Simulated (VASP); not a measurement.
## ScS4: single point with PBE

ScS4:

```xyz
10
Lattice="5.4398 0.0001 -0.0003 0.0001 5.4396 -0.0002 -0.0004 -0.0002 6.9073" Properties=species:S:1:pos:R:3 pbc="T T T"
Sc   -0.0001    0.0001    1.7268
Sc   -0.0003   -0.0004    5.1804
S     0.7126    1.9658   -0.0001
S     3.4739    0.7125   -0.0003
S     4.7275    3.4739   -0.0005
S     1.9661    4.7272   -0.0002
S     4.7270    1.9658    3.4533
S     1.9656    0.7123    3.4537
S     0.7122    3.4736    3.4535
S     3.4737    4.7271    3.4531
```

```
Program             : VASP 6.6.1
Task                : single point
Functional          : PBE
Potentials or basis : VASP PAW PBE potentials, release 64 (Sc_sv, S)
Cutoff              : 520 eV
k mesh              : 4 × 4 × 4
Occupations         : gaussian, width 0.2 eV
Spin                : no spin polarisation
```

- Pressure: -0.2 GPa
- Largest force: 0.123 eV/Å
- Band gap on the k mesh: zero (bands 35 and 36 overlap by 1.96 eV)

Forces on the atoms (eV/Å):
```
Sc   0.000 -0.001  0.000
Sc   0.000  0.001  0.000
S   -0.075  0.097  0.000
S   -0.097 -0.074  0.000
S    0.074 -0.098  0.000
S    0.097  0.074  0.000
S    0.074  0.097  0.000
S    0.097 -0.074  0.000
S   -0.074 -0.097  0.000
S   -0.097  0.074  0.000
```

Stress tensor (GPa, compression positive):
```
-0.29  0.00  0.00
 0.00 -0.29  0.00
 0.00  0.00  0.03
```

Levels at points of the mesh, in eV from the Fermi level:
| k point | band 31 | band 32 | band 33 | band 34 | band 35 | band 36 | band 37 | band 38 |
| --- | --- | --- | --- | --- | --- | --- | --- | --- |
| (0.00, 0.00, 0.00) | -1.39 | -1.39 | -0.61 | -0.61 | 0.59 | 1.50 | 1.68 | 2.48 |
| (0.50, 0.00, 0.00) | -0.93 | -0.91 | -0.87 | -0.56 | -0.48 | -0.46 | 1.59 | 2.00 |
| (0.00, 0.50, 0.00) | -0.93 | -0.91 | -0.87 | -0.56 | -0.48 | -0.46 | 1.59 | 2.00 |
| (0.50, 0.50, 0.00) | -1.01 | -1.01 | -0.61 | -0.61 | -0.61 | 0.03 | 1.09 | 1.51 |
| (0.00, 0.00, 0.50) | -0.99 | -0.99 | -0.99 | -0.99 | 1.13 | 1.13 | 2.64 | 2.64 |
| (0.50, 0.00, 0.50) | -0.95 | -0.95 | -0.67 | -0.67 | -0.40 | -0.40 | 2.19 | 2.20 |
| (0.00, 0.50, 0.50) | -0.95 | -0.95 | -0.67 | -0.67 | -0.40 | -0.40 | 2.20 | 2.20 |
| (0.50, 0.50, 0.50) | -0.97 | -0.97 | -0.84 | -0.84 | -0.83 | -0.83 | 2.22 | 2.22 |

Wall time 5 min on 1 thread of Intel(R) Xeon(R) Platinum 8259CL CPU @ 2.50GHz (Skylake/Cascade Lake), on a shared host, peak memory 0.42 GiB.
